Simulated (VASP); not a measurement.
Level of theory: AM05 GGA, VASP's PBE PAW potentials (set 64) (plane waves; VASP).

A VASP calculation is set up with these files.

File KPOINTS:
```
Automatic mesh
0
Gamma
7 7 2
0 0 0
```

**INCAR**
```
SYSTEM  =  MoSe2
PREC  =  Accurate; ENCUT  =  520; LREAL  =  .FALSE.
LASPH  =  .TRUE.
EDIFF  =  1E-6; NELM  =  100; ALGO  =  Normal
LMAXMIX  =  4
ISMEAR  =  0; SIGMA  =  0.05
GGA  =  AM
IBRION  =  2; NSW  =  60; ISIF  =  3
EDIFFG  =  -0.02
LWAVE  =  .FALSE.; LCHARG  =  .FALSE.
```

**POSCAR**
```
MoSe2
1.0
  1.6352339188  -2.8323086433   0.0000000000
  1.6352339188   2.8323086433   0.0000000000
  0.0000000000   0.0000000000  14.0247088692
Mo Se
2 4
direct
  0.3333330000   0.6666670000   0.2500000000
  0.6666670000   0.3333330000   0.7500000000
  0.3333330000   0.6666670000   0.8684848073
  0.6666670000   0.3333330000   0.3684848073
  0.6666670000   0.3333330000   0.1315151927
  0.3333330000   0.6666670000   0.6315151927
```

POTCAR, in this order: Mo_sv Se (PBE.64 set). Program: vasp_std.

What VASP printed:

### OSZICAR
```
       N       E                     dE             d eps       ncg     rms          rms(c)
DAV:   1     0.444903816408E+03    0.44490E+03   -0.29016E+04  1120   0.155E+03
DAV:   2    -0.163955073106E+02   -0.46130E+03   -0.44989E+03  1213   0.379E+02
DAV:   3    -0.431119546282E+02   -0.26716E+02   -0.26201E+02  1237   0.772E+01
DAV:   4    -0.438086752743E+02   -0.69672E+00   -0.69395E+00  1236   0.116E+01
DAV:   5    -0.438250718759E+02   -0.16397E-01   -0.16390E-01  1319   0.165E+00    0.272E+01
DAV:   6    -0.424521898516E+02    0.13729E+01   -0.15072E+01  1074   0.203E+01    0.753E+00
DAV:   7    -0.420992880580E+02    0.35290E+00   -0.92711E+00  1090   0.139E+01    0.710E+00
DAV:   8    -0.417426187706E+02    0.35667E+00   -0.15162E+00  1255   0.642E+00    0.170E+00
DAV:   9    -0.417448190583E+02   -0.22003E-02   -0.14686E-01  1303   0.182E+00    0.976E-01
DAV:  10    -0.417407282508E+02    0.40908E-02   -0.32417E-02  1288   0.104E+00    0.126E-01
DAV:  11    -0.417411022455E+02   -0.37399E-03   -0.10677E-03  1197   0.184E-01    0.564E-02
DAV:  12    -0.417411851762E+02   -0.82931E-04   -0.39233E-04  1256   0.110E-01    0.166E-02
DAV:  13    -0.417412364720E+02   -0.51296E-04   -0.94260E-05  1188   0.477E-02    0.153E-02
DAV:  14    -0.417412420378E+02   -0.55657E-05   -0.19157E-05  1097   0.226E-02    0.318E-03
DAV:  15    -0.417412428326E+02   -0.79486E-06   -0.12039E-06   909   0.535E-03
   1 F= -.41741243E+02 E0= -.41741243E+02  d E =-.417412E+02
       N       E                     dE             d eps       ncg     rms          rms(c)
DAV:   1    -0.417460387042E+02   -0.47967E-02   -0.15544E-01  1013   0.295E+00    0.754E-01
DAV:   2    -0.417423426707E+02    0.36960E-02   -0.20747E-02  1169   0.949E-01    0.158E-01
DAV:   3    -0.417415552817E+02    0.78739E-03   -0.62280E-03  1206   0.319E-01    0.122E-01
DAV:   4    -0.417413121033E+02    0.24318E-03   -0.13327E-03  1210   0.209E-01    0.407E-02
DAV:   5    -0.417413095307E+02    0.25727E-05   -0.10000E-04  1219   0.606E-02    0.455E-02
DAV:   6    -0.417413118463E+02   -0.23156E-05   -0.28299E-05  1267   0.286E-02    0.117E-02
DAV:   7    -0.417413107035E+02    0.11428E-05   -0.55282E-06  1153   0.154E-02    0.378E-03
DAV:   8    -0.417413106422E+02    0.61317E-07   -0.31109E-07   692   0.313E-03
   2 F= -.41741311E+02 E0= -.41741311E+02  d E =-.678095E-04
       N       E                     dE             d eps       ncg     rms          rms(c)
DAV:   1    -0.417424231250E+02   -0.11124E-02   -0.31925E-02  1013   0.134E+00    0.339E-01
DAV:   2    -0.417416685307E+02    0.75459E-03   -0.43040E-03  1155   0.432E-01    0.716E-02
DAV:   3    -0.417415028166E+02    0.16571E-03   -0.13024E-03  1214   0.146E-01    0.559E-02
DAV:   4    -0.417414512354E+02    0.51581E-04   -0.27590E-04  1210   0.952E-02    0.178E-02
DAV:   5    -0.417414497223E+02    0.15131E-05   -0.21082E-05  1205   0.274E-02    0.203E-02
DAV:   6    -0.417414488339E+02    0.88833E-06   -0.58648E-06  1003   0.131E-02
   3 F= -.41741449E+02 E0= -.41741449E+02  d E =-.206001E-03
       N       E                     dE             d eps       ncg     rms          rms(c)
DAV:   1    -0.417432085256E+02   -0.17588E-02   -0.58416E-02  1038   0.159E+00    0.224E-01
DAV:   2    -0.417420280823E+02    0.11804E-02   -0.81097E-03  1233   0.477E-01    0.134E-01
DAV:   3    -0.417417074492E+02    0.32063E-03   -0.14886E-03  1165   0.191E-01    0.533E-02
DAV:   4    -0.417416077752E+02    0.99674E-04   -0.42221E-04  1150   0.104E-01    0.244E-02
DAV:   5    -0.417416091035E+02   -0.13283E-05   -0.29579E-05  1212   0.269E-02    0.800E-03
DAV:   6    -0.417416087791E+02    0.32443E-06   -0.21250E-06   798   0.725E-03
   4 F= -.41741609E+02 E0= -.41741609E+02  d E =-.159945E-03
       N       E                     dE             d eps       ncg     rms          rms(c)
DAV:   1    -0.417416892337E+02   -0.80130E-04   -0.29058E-03  1046   0.355E-01    0.501E-02
DAV:   2    -0.417416300685E+02    0.59165E-04   -0.41546E-04  1247   0.107E-01    0.302E-02
DAV:   3    -0.417416136160E+02    0.16453E-04   -0.76575E-05  1193   0.432E-02    0.119E-02
DAV:   4    -0.417416085596E+02    0.50563E-05   -0.21326E-05  1158   0.234E-02    0.555E-03
DAV:   5    -0.417416087053E+02   -0.14570E-06   -0.12859E-06   709   0.603E-03
   5 F= -.41741609E+02 E0= -.41741609E+02  d E =-.159871E-03
       N       E                     dE             d eps       ncg     rms          rms(c)
DAV:   1    -0.417426474858E+02   -0.10389E-02   -0.33956E-02   999   0.117E+00    0.203E-01
DAV:   2    -0.417420344121E+02    0.61307E-03   -0.70561E-03  1133   0.480E-01    0.110E-01
DAV:   3    -0.417418116178E+02    0.22279E-03   -0.11188E-03  1117   0.150E-01    0.356E-02
DAV:   4    -0.417417797360E+02    0.31882E-04   -0.17900E-04  1006   0.736E-02    0.227E-02
DAV:   5    -0.417417806770E+02   -0.94103E-06   -0.83836E-06  1135   0.134E-02
   6 F= -.41741781E+02 E0= -.41741781E+02  d E =-.171972E-03
       N       E                     dE             d eps       ncg     rms          rms(c)
DAV:   1    -0.417501133604E+02   -0.83336E-02   -0.30602E-01  1006   0.351E+00    0.612E-01
DAV:   2    -0.417446005348E+02    0.55128E-02   -0.64454E-02  1126   0.145E+00    0.331E-01
DAV:   3    -0.417425573292E+02    0.20432E-02   -0.10347E-02  1094   0.454E-01    0.107E-01
DAV:   4    -0.417422754226E+02    0.28191E-03   -0.16346E-03  1006   0.222E-01    0.680E-02
DAV:   5    -0.417422850011E+02   -0.95784E-05   -0.80155E-05  1265   0.414E-02    0.416E-02
DAV:   6    -0.417422803806E+02    0.46204E-05   -0.41361E-05  1278   0.284E-02    0.503E-03
DAV:   7    -0.417422805224E+02   -0.14180E-06   -0.48925E-06  1046   0.120E-02
   7 F= -.41742281E+02 E0= -.41742281E+02  d E =-.671817E-03
       N       E                     dE             d eps       ncg     rms          rms(c)
DAV:   1    -0.417742821713E+02   -0.32002E-01   -0.12157E+00  1006   0.700E+00    0.122E+00
DAV:   2    -0.417525723653E+02    0.21710E-01   -0.25934E-01  1126   0.291E+00    0.664E-01
DAV:   3    -0.417443161191E+02    0.82562E-02   -0.41414E-02  1094   0.911E-01    0.213E-01
DAV:   4    -0.417431964164E+02    0.11197E-02   -0.64432E-03   992   0.436E-01    0.134E-01
DAV:   5    -0.417432344637E+02   -0.38047E-04   -0.32242E-04  1295   0.830E-02    0.837E-02
DAV:   6    -0.417432164185E+02    0.18045E-04   -0.16578E-04  1280   0.574E-02    0.988E-03
DAV:   7    -0.417432172825E+02   -0.86397E-06   -0.18867E-05  1181   0.232E-02    0.493E-03
DAV:   8    -0.417432187783E+02   -0.14958E-05   -0.17718E-06   885   0.681E-03    0.172E-03
DAV:   9    -0.417432189369E+02   -0.15866E-06   -0.50186E-07   629   0.368E-03
   8 F= -.41743219E+02 E0= -.41743219E+02  d E =-.161023E-02
```

**OUTCAR**
```
------------------------ aborting loop because EDIFF is reached ----------------------------------------
  FORCE on cell =-STRESS in cart. coord.  units (eV):
  Direction    XX          YY          ZZ          XY          YZ          ZX
  --------------------------------------------------------------------------------------
  Total        0.0349899      0.0349900      0.0391580      0.0000000     -0.0000000      0.0000000
  in kB        0.4279742      0.4279743      0.4789544      0.0000000     -0.0000000      0.0000000
  external PRESSURE =       0.4449676 kB  Pullay stress =       0.0000000 kB
  volume of cell :      130.99
      direct lattice vectors                 reciprocal lattice vectors
     1.632961735 -2.828373104  0.000000000     0.306192110 -0.176780072 -0.000000000
     1.632961735  2.828373104 -0.000000000     0.306192110  0.176780072 -0.000000000
     0.000000000 -0.000000000 14.180567709     0.000000000  0.000000000  0.070519038
  FREE ENERGIE OF THE ION-ELECTRON SYSTEM (eV)
  ---------------------------------------------------
  free  energy   TOTEN  =       -41.7432189369 eV

  energy  without entropy=      -41.7432189369  energy(sigma->0) =      -41.74321894

 reached required accuracy - stopping structural energy minimisation
```
(Selected blocks of OUTCAR.)

File CONTCAR:
```
MoSe2
   1.00000000000000
     1.6329617353265693   -2.8283731043434743    0.0000000000000000
     1.6329617353265693    2.8283731043434743   -0.0000000000000000
     0.0000000000000000   -0.0000000000000000   14.1805677093574563
  Mo              Se
     2     4
Direct
     0.3333330000000032    0.6666669999999968    0.2500000000000000
     0.6666669999999968    0.3333330000000032    0.7500000000000000
     0.3333330000000032    0.6666669999999968    0.8672773476060959
     0.6666669999999968    0.3333330000000032    0.3672773476060958
     0.6666669999999968    0.3333330000000032    0.1327226523939042
     0.3333330000000032    0.6666669999999968    0.6327226523939041
```

Without a dispersion term in the relaxation, distances and binding between the weakly bound layers, chains or molecules are unreliable, and so is what depends on them.

The compound is MoSe2 in the 2H layered structure. This run relaxes it. Symmetry was kept, so distortions that lower it aren't found. The start is the result of an earlier pass.
